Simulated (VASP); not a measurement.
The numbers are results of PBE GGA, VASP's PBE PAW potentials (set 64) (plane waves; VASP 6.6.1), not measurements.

VASP input:

**INCAR**
```
LCHARG = .FALSE.
SIGMA = 0.272
EDIFF = 1E-6
NELM = 100
ENCUT = 300   # plane-wave cut-off (eV)
PREC = Accurate
ISIF = 2   # forces and stress, cell fixed
SYSTEM = Tl
LASPH = .TRUE.
LWAVE = .FALSE.
LMAXMIX = 4   # l cut-off of mixed one-centre charges
ALGO = Normal   # blocked Davidson
GGA = PE
ISMEAR = 0   # Gaussian
LREAL = .FALSE.   # projection in real space or not
```

File POSCAR:
```
Tl
1
    3.5609920000     0.0000000000     0.0000000000
   -1.7804960000     3.0839090000     0.0000000000
    0.0000000000     0.0000000000     5.7493270000
Tl
2
Direct
  0.3333330000   0.6666670000   0.2500000000
  0.6666670000   0.3333330000   0.7500000000
```

### KPOINTS
```
Automatic mesh
0
Gamma
1 1 1
0 0 0
```

POTCAR, in this order: Tl_d (PBE.64 set). Program: vasp_std.

Output of the run:

File OSZICAR:
```
       N       E                     dE             d eps       ncg     rms          rms(c)
DAV:   1     0.804027618454E+02    0.80403E+02   -0.11357E+04    34   0.922E+02
DAV:   2    -0.131838943388E+02   -0.93587E+02   -0.93293E+02    35   0.217E+02
DAV:   3    -0.142786094293E+02   -0.10947E+01   -0.10941E+01    51   0.223E+01
DAV:   4    -0.142811750816E+02   -0.25657E-02   -0.25655E-02    44   0.121E+00
DAV:   5    -0.142811988085E+02   -0.23727E-04   -0.23727E-04    52   0.111E-01    0.305E+00
DAV:   6    -0.141254018229E+02    0.15580E+00   -0.23870E-01    36   0.370E+00    0.213E+00
DAV:   7    -0.140808064117E+02    0.44595E-01   -0.10694E-01    36   0.243E+00    0.111E+00
DAV:   8    -0.140782092039E+02    0.25972E-02   -0.86283E-03    51   0.797E-01    0.953E-02
DAV:   9    -0.140782030771E+02    0.61268E-05   -0.36514E-04    44   0.124E-01    0.382E-02
DAV:  10    -0.140782305042E+02   -0.27427E-04   -0.60919E-05    51   0.697E-02    0.112E-02
DAV:  11    -0.140782285007E+02    0.20035E-05   -0.44695E-06    52   0.169E-02    0.287E-03
DAV:  12    -0.140782283395E+02    0.16118E-06   -0.12602E-07    27   0.257E-03
   1 F= -.14078228E+02 E0= -.14078228E+02  d E =-.352734E-10
```

**OUTCAR**
```
------------------------ aborting loop because EDIFF is reached ----------------------------------------
  FORCE on cell =-STRESS in cart. coord.  units (eV):
  Direction    XX          YY          ZZ          XY          YZ          ZX
  --------------------------------------------------------------------------------------
  Total      -24.5063625    -24.5063540     12.6231959      0.0000000      0.0000000     -0.0000000
  in kB     -621.8703828   -621.8701672    320.3246374      0.0000000      0.0000000     -0.0000000
  external PRESSURE =    -307.8053042 kB  Pullay stress =       0.0000000 kB
  volume of cell :       63.14
      direct lattice vectors                 reciprocal lattice vectors
     3.560992000  0.000000000  0.000000000     0.280820625  0.162131892  0.000000000
    -1.780496000  3.083909000  0.000000000     0.000000000  0.324263783  0.000000000
     0.000000000  0.000000000  5.749327000     0.000000000  0.000000000  0.173933401
 POSITION                                       TOTAL-FORCE (eV/Angst)
 -----------------------------------------------------------------------------------
     -0.00000      2.05594      1.43733        -0.000000      0.000000      0.000000
      1.78050      1.02797      4.31200         0.000000     -0.000000      0.000000
 -----------------------------------------------------------------------------------
    total drift:                                0.000147     -0.000085      0.000266
  FREE ENERGIE OF THE ION-ELECTRON SYSTEM (eV)
  ---------------------------------------------------
  free  energy   TOTEN  =       -14.0782283395 eV

  energy  without entropy=      -14.0782283395  energy(sigma->0) =      -14.07822834
```
(Selected blocks of OUTCAR.)

At this cut-off the stress carries a Pulay error, which pulls relaxed volumes low.

The structure comes from a computed database's Tl entry; how it stands against other phases isn't given here. The cell was not relaxed at this level. The k-mesh is coarse (spacing up to 2.04 per Å, 2π included), and Γ alone can't sample the Fermi surface of a metal such as Tl: the energy and stress are far from converged, and the pressure of about -308 kB is mainly an artefact of the mesh, not a property of Tl. The run is one of a series of settings (KPOINTS 1×1×1 Γ-centred mesh against the base run), some of them coarse on purpose.
